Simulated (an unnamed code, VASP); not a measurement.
# HfO2 in two plane-wave programs

One calculation is typed for both programs; each brings its own data sets. How far apart do they land? The cell is taken from a series of runs on this material, whose earlier steps may have relaxed, scaled, displaced or heated it; both programs get it as it stands.

Calculated with the unnamed code; plane waves, with VASP 6.6.1 beside it; LDA.

## Step 1: Set-up

The cell holds 3 atoms: 1 Hf and 2 O. Its edges and angles: a = 3.196 Å, b = 3.196 Å, c = 28.308 Å, α = 90.0°, β = 90.0°, γ = 120.0°. Vacuum lies along c.

As a file:

```xyz
3
Lattice="3.1957 0.0000 0.0000 -1.5978 2.7675 0.0000 0.0000 0.0000 28.3080" Properties=species:S:1:pos:R:3
Hf    0.0000    0.0000   10.0000
O     0.0000    1.8450   10.9543
O     1.5978    0.9225    9.0457
```

## Step 2: VASP: zone-centre phonons, LDA

Second derivatives magnify differences that forces hide, and they need a tight electronic threshold.

Lines of VASP's logs that name or quote its potential files are left out.

Contents of INCAR:

```
SYSTEM = HfO2
PREC = Accurate
ENCUT = 600
EDIFF = 1E-08
NELM = 120
ISMEAR = 0
SIGMA = 0.01
LREAL = .FALSE.
ALGO = Normal
GGA = PW92
NBANDS = 17
LASPH = .TRUE.
LORBIT = 11
LWAVE = .FALSE.
LCHARG = .FALSE.
ISIF = 2
IBRION = 8
LEPSILON = .TRUE.
GGA_COMPAT = .FALSE.
EFERMI = MIDGAP
NELMDL = -8
```

Contents of POSCAR:

```
HfO2
1.0
    3.1956811060      0.0000000000      0.0000000000
   -1.5978405530      2.7675410202      0.0000000000
    0.0000000000      0.0000000000     28.3080000000
Hf O
1 2
Direct
    0.0000000000      0.0000000000      0.3532570298
    0.3333333333      0.6666666667      0.3869696070
    0.6666666667      0.3333333333      0.3195444526
```

Contents of KPOINTS:

```
Automatic mesh
0
Gamma
12 12 1
0 0 0
```

The projector-augmented-wave data sets are Hf_pv and O (LDA family, release 64).

The run is started by

```
export OMP_NUM_THREADS=3
mpirun -np 1 vasp_std
```

Numbers of over 12 decimals in the logs are rounded to 6 here.

What it wrote:

```text
[banner, memory and clock lines left out]
running    1 mpi-ranks, on    1 nodes
 distrk:  each k-point on    1 cores,    1 groups
 distr:  one band on    1 cores,    1 groups
 Offloading initialized ...    1 GPUs detected
 POSCAR found type information on POSCAR HfO
 POSCAR found :  2 types and       3 ions
|                                                                             |
|               ----> ADVICE to this user running VASP <----                  |
|                                                                             |
|     You enforced a specific xc type in the INCAR file but a different       |
|     [... a line on the potential file left out ...]
|     I HOPE YOU KNOW WHAT YOU ARE DOING!                                     |
|                                                                             |

 LDA part: xc-table for (Slater(with rela. corr.)+PW92), standard interpolation
 POSCAR, INCAR and KPOINTS ok, starting setup
 FFT: planning ... GRIDC
 FFT: planning ... GRID_SOFT
 FFT: planning ... GRID
 WAVECAR not read
 entering main loop
       N       E                     dE             d eps       ncg     rms          rms(c)
DAV:   1     0.151643552611E+03    0.15164E+03   -0.10882E+04   806   0.107E+03
DAV:   2    -0.169396414358E+02   -0.16858E+03   -0.16224E+03   902   0.226E+02
DAV:   3    -0.373163600225E+02   -0.20377E+02   -0.20325E+02   812   0.835E+01
DAV:   4    -0.376069726431E+02   -0.29061E+00   -0.29000E+00   934   0.114E+01
DAV:   5    -0.376109103679E+02   -0.39377E-02   -0.39355E-02   873   0.123E+00
DAV:   6    -0.376110164592E+02   -0.10609E-03   -0.10607E-03   947   0.198E-01
DAV:   7    -0.376110200774E+02   -0.36182E-05   -0.36180E-05   900   0.345E-02
DAV:   8    -0.376110202177E+02   -0.14032E-06   -0.14031E-06   963   0.686E-03    0.628E+01
DAV:   9    -0.325306242957E+02    0.50804E+01   -0.28984E+01   719   0.346E+01    0.523E+01
DAV:  10    -0.323629664258E+02    0.16766E+00   -0.29976E+00   752   0.128E+01    0.148E+01
DAV:  11    -0.322361284208E+02    0.12684E+00   -0.79051E-01   964   0.525E+00    0.175E+00
DAV:  12    -0.322293278063E+02    0.68006E-02   -0.33403E-02   912   0.136E+00    0.185E+00
DAV:  13    -0.322289376633E+02    0.39014E-03   -0.29441E-03   929   0.379E-01    0.518E-01
DAV:  14    -0.322290803285E+02   -0.14267E-03   -0.53066E-04   841   0.163E-01    0.170E-01
[...]
DAV:  23    -0.322306235979E+02   -0.15831E-04   -0.44738E-07   805   0.218E-03    0.489E-04
DAV:  24    -0.322306271394E+02   -0.35415E-05   -0.81943E-08   850   0.847E-04    0.265E-04
DAV:  25    -0.322306291400E+02   -0.20006E-05   -0.10079E-08   751   0.478E-04    0.288E-04
DAV:  26    -0.322306295087E+02   -0.36863E-06   -0.73820E-10   764   0.173E-04    0.532E-04
DAV:  27    -0.322306298255E+02   -0.31687E-06   -0.24292E-09   532   0.202E-04    0.146E-04
DAV:  28    -0.322306298462E+02   -0.20622E-07   -0.12736E-10   675   0.616E-05    0.118E-04
DAV:  29    -0.322306298588E+02   -0.12609E-07   -0.62793E-11   564   0.420E-05    0.178E-05
DAV:  30    -0.322306298623E+02   -0.35034E-08   -0.90782E-12   649   0.186E-05
   1 F= -.32230630E+02 E0= -.32230630E+02  d E =0.000000E+00
 Linear response reoptimize wavefunctions to high precision
DAV:   1    -0.322306298662E+02   -0.39236E-08   -0.50410E-12   648   0.212E-05
DAV:   2    -0.322306298662E+02    0.00000E+00    0.13249E-13   668   0.314E-06
 Linear response G [H, r] |phi>, progress :
  Direction:   1
       N       E                     dE             d eps       ncg     rms
RMM:   1    -0.948869383959E+02   -0.94887E+02    0.74984E+02   963   0.190E+02
RMM:   2    -0.883799593810E+02    0.65070E+01   -0.25910E+01  1129   0.333E+01
RMM:   3    -0.884902077064E+02   -0.11025E+00   -0.11062E+00  1286   0.508E+00
RMM:   4    -0.885012156857E+02   -0.11008E-01   -0.78584E-02  1391   0.137E+00
RMM:   5    -0.885015329731E+02   -0.31729E-03   -0.63855E-03  1327   0.297E-01
RMM:   6    -0.885015922330E+02   -0.59260E-04   -0.51460E-04  1402   0.838E-02
RMM:   7    -0.885015968799E+02   -0.46469E-05   -0.43256E-05  1380   0.202E-02
[...]
RMM:   9    -0.839760926304E-01    0.16144E-04   -0.41068E-04  1171   0.970E-02    0.223E-02
RMM:  10    -0.839610510900E-01    0.15042E-04   -0.11722E-04  1244   0.457E-02    0.206E-02
RMM:  11    -0.841448768808E-01   -0.18383E-03   -0.28958E-04  1217   0.572E-02    0.150E-02
RMM:  12    -0.840927286088E-01    0.52148E-04   -0.36532E-05  1222   0.200E-02    0.545E-03
RMM:  13    -0.840391083535E-01    0.53620E-04   -0.11198E-05  1251   0.120E-02    0.542E-03
RMM:  14    -0.840119180971E-01    0.27190E-04   -0.70989E-06  1231   0.711E-03    0.225E-03
RMM:  15    -0.840136960417E-01   -0.17779E-05   -0.85058E-06  1244   0.697E-03    0.214E-03
RMM:  16    -0.840065261256E-01    0.71699E-05   -0.35726E-06  1192   0.275E-03    0.916E-04
RMM:  17    -0.840029983687E-01    0.35278E-05   -0.92603E-06  1233   0.175E-03    0.350E-04
RMM:  18    -0.840022302803E-01    0.76809E-06   -0.84396E-06  1177   0.682E-04    0.263E-04
RMM:  19    -0.840027176148E-01   -0.48733E-06   -0.29044E-06  1190   0.558E-04    0.768E-05
RMM:  20    -0.840031640756E-01   -0.44646E-06   -0.87839E-07  1167   0.293E-04    0.499E-05
RMM:  21    -0.840030713476E-01    0.92728E-07   -0.57765E-07   914   0.124E-04    0.336E-05
[...]
Degree of freedom:   2/  4
       N       E                     dE             d eps       ncg     rms          rms(c)
RMM:   1    -0.309183637796E+00   -0.30918E+00    0.22508E+00   852   0.951E+00
RMM:   2    -0.304399271313E+00    0.47844E-02   -0.34857E-02  1046   0.129E+00    0.415E-01
RMM:   3    -0.302502074112E+00    0.18972E-02   -0.19721E-03  1177   0.239E-01    0.237E-01
RMM:   4    -0.301528481975E+00    0.97359E-03   -0.74517E-04  1320   0.151E-01    0.161E-01
RMM:   5    -0.301029598088E+00    0.49888E-03   -0.65217E-04  1344   0.117E-01    0.324E-02
RMM:   6    -0.301037509936E+00   -0.79118E-05   -0.38027E-05  1278   0.316E-02    0.238E-02
RMM:   7    -0.301054704662E+00   -0.17195E-04   -0.53435E-06  1308   0.113E-02    0.157E-02
RMM:   8    -0.301065375239E+00   -0.10671E-04   -0.78604E-06  1191   0.112E-02    0.392E-03
RMM:   9    -0.301050497031E+00    0.14878E-04   -0.13473E-05  1275   0.144E-02    0.611E-03
RMM:  10    -0.301059878588E+00   -0.93816E-05   -0.36213E-06  1274   0.689E-03    0.208E-03
RMM:  11    -0.301060976286E+00   -0.10977E-05   -0.25725E-06  1259   0.342E-03    0.225E-03
RMM:  12    -0.301063211046E+00   -0.22348E-05   -0.12927E-06  1244   0.221E-03    0.558E-04
RMM:  13    -0.301063906999E+00   -0.69595E-06   -0.11959E-06  1297   0.130E-03    0.749E-04
RMM:  14    -0.301063187651E+00    0.71935E-06   -0.13548E-07  1289   0.568E-04    0.468E-04
RMM:  15    -0.301063432044E+00   -0.24439E-06   -0.38527E-06  1286   0.397E-04    0.136E-04
RMM:  16    -0.301063748131E+00   -0.31609E-06   -0.31167E-06  1243   0.242E-04    0.713E-05
RMM:  17    -0.301063762061E+00   -0.13930E-07   -0.11473E-06  1269   0.160E-04    0.197E-05
RMM:  18    -0.301063773050E+00   -0.10989E-07   -0.47683E-07  1265   0.103E-04    0.198E-05
RMM:  19    -0.301063749593E+00    0.23457E-07   -0.17384E-07  1253   0.105E-04    0.912E-06
RMM:  20    -0.301063761556E+00   -0.11963E-07   -0.85560E-08  1260   0.502E-05    0.566E-06
RMM:  21    -0.301063761664E+00   -0.10782E-09   -0.10282E-07  1240   0.400E-05    0.297E-06
RMM:  22    -0.301063764051E+00   -0.23869E-08   -0.10788E-07  1241   0.333E-05    0.471E-07
RMM:  23    -0.301063763991E+00    0.60036E-10   -0.11507E-07  1214   0.325E-05    0.365E-07
RMM:  24    -0.301063764398E+00   -0.40735E-09   -0.78292E-08  1181   0.308E-05    0.181E-07
 first order change of Fermi-energy   0.14404E-04
 force on displaced ion       1 direction 3 :  -0.000  -0.000 -28.834
 Born effective charge ion    1 direction 3 :   0.000  -0.000   1.013
 Linear response progress:
  Degree of freedom:   3/  4
       N       E                     dE             d eps       ncg     rms          rms(c)
RMM:   1    -0.357356593841E+00   -0.35736E+00    0.31618E-01  5945   0.390E+00
RMM:   2    -0.353980945841E+00    0.33756E-02   -0.89427E-03  4244   0.624E-01    0.977E-01
RMM:   3    -0.355078424752E+00   -0.10975E-02   -0.95638E-04  4064   0.198E-01    0.572E-01
RMM:   4    -0.357139011356E+00   -0.20606E-02   -0.85511E-04  4001   0.195E-01    0.412E-02
RMM:   5    -0.356899303712E+00    0.23971E-03   -0.46676E-05  4345   0.400E-02    0.336E-02
RMM:   6    -0.356814880421E+00    0.84423E-04   -0.34094E-06  4512   0.118E-02    0.297E-02
RMM:   7    -0.356788960180E+00    0.25920E-04   -0.42571E-07  4233   0.431E-03    0.100E-02
RMM:   8    -0.356771491550E+00    0.17469E-04   -0.11426E-07  4254   0.213E-03    0.919E-04
RMM:   9    -0.356776188592E+00   -0.46970E-05    0.15486E-08  4779   0.791E-04    0.951E-04
RMM:  10    -0.356776088507E+00    0.10009E-06    0.14552E-07  4842   0.251E-04    0.245E-04
RMM:  11    -0.356775163811E+00    0.92470E-06   -0.48089E-08  4611   0.132E-04    0.148E-04
RMM:  12    -0.356775183596E+00   -0.19785E-07   -0.50618E-08  4900   0.628E-05    0.303E-05
RMM:  13    -0.356775166224E+00    0.17371E-07   -0.20162E-08  4675   0.294E-05    0.667E-06
RMM:  14    -0.356775173124E+00   -0.68999E-08   -0.21356E-08  4645   0.229E-05    0.126E-05
 first order change of Fermi-energy   0.72348E-05
 force on displaced ion       2 direction 1 : -10.632   0.001   0.001
 Born effective charge ion    2 direction 1 :  -3.051  -0.000  -0.000
 Linear response progress:
  Degree of freedom:   4/  4
       N       E                     dE             d eps       ncg     rms          rms(c)
RMM:   1    -0.392525071601E+00   -0.39253E+00    0.28655E-01  1490   0.375E+00
RMM:   2    -0.388709048029E+00    0.38160E-02   -0.78618E-03  1067   0.578E-01    0.805E-01
RMM:   3    -0.389162302760E+00   -0.45325E-03   -0.15358E-03  1114   0.221E-01    0.498E-01
RMM:   4    -0.390580720044E+00   -0.14184E-02   -0.14243E-03  1087   0.220E-01    0.533E-02
RMM:   5    -0.390170331920E+00    0.41039E-03   -0.10309E-04  1092   0.542E-02    0.302E-02
RMM:   6    -0.389824678783E+00    0.34565E-03   -0.16023E-05  1069   0.282E-02    0.131E-02
RMM:   7    -0.389848834540E+00   -0.24156E-04   -0.27667E-06  1125   0.840E-03    0.732E-03
RMM:   8    -0.389786164912E+00    0.62670E-04   -0.57600E-06  1134   0.917E-03    0.441E-03
RMM:   9    -0.389793655333E+00   -0.74904E-05   -0.19100E-07  1085   0.204E-03    0.190E-03
RMM:  10    -0.389763806630E+00    0.29849E-04   -0.25115E-06  1169   0.514E-03    0.210E-03
RMM:  11    -0.389761533455E+00    0.22732E-05   -0.25121E-07  1230   0.164E-03    0.105E-03
RMM:  12    -0.389754253905E+00    0.72795E-05   -0.23500E-07  1240   0.130E-03    0.313E-04
RMM:  13    -0.389749836229E+00    0.44177E-05   -0.88892E-08  1277   0.988E-04    0.328E-04
RMM:  14    -0.389748095041E+00    0.17412E-05   -0.37612E-07  1270   0.753E-04    0.206E-04
RMM:  15    -0.389747567495E+00    0.52755E-06   -0.84516E-08  1241   0.265E-04    0.890E-05
RMM:  16    -0.389747514610E+00    0.52885E-07    0.85998E-08  1252   0.205E-04    0.758E-05
RMM:  17    -0.389747151270E+00    0.36334E-06    0.34000E-08  1229   0.143E-04    0.252E-05
RMM:  18    -0.389747043095E+00    0.10818E-06   -0.70780E-09  1217   0.669E-05    0.206E-05
RMM:  19    -0.389746988382E+00    0.54713E-07   -0.66718E-09  1253   0.890E-05    0.652E-06
RMM:  20    -0.389746977824E+00    0.10558E-07   -0.25829E-09  1219   0.417E-05    0.470E-06
RMM:  21    -0.389746960496E+00    0.17328E-07    0.83365E-10  1184   0.563E-05    0.159E-06
RMM:  22    -0.389746963934E+00   -0.34380E-08   -0.13008E-08  1166   0.297E-05    0.710E-07
 first order change of Fermi-energy  -0.31735E+01
 force on displaced ion       2 direction 3 :  -0.000  -0.000 -16.469
 Born effective charge ion    2 direction 3 :   0.000   0.000  -0.507
 Born effective charges drift removed
 Linear response finished
```

Hardware: 1 × NVIDIA H100 80GB HBM3 (shared with other runs) with 1 MPI rank × 3 threads of AMD EPYC 7R13 (Zen 3), shared host.

(Continued in part 2 of 3.)

[Lines on the potential files, build, host, timing and source positions are cut from VASP's logs without a mark.]

[Logs are printed without paths, hosts, clocks, repeated set-up lines and the standing remarks that a program may print on its own settings, such as how far it seeks lower states.]

[Hosts, paths, dates, database ids (printed as entryN), source tags and the programs' standing remarks are cut or masked in the printed files.]

[VASP runs that did not converge can be left out without a line of their own.]
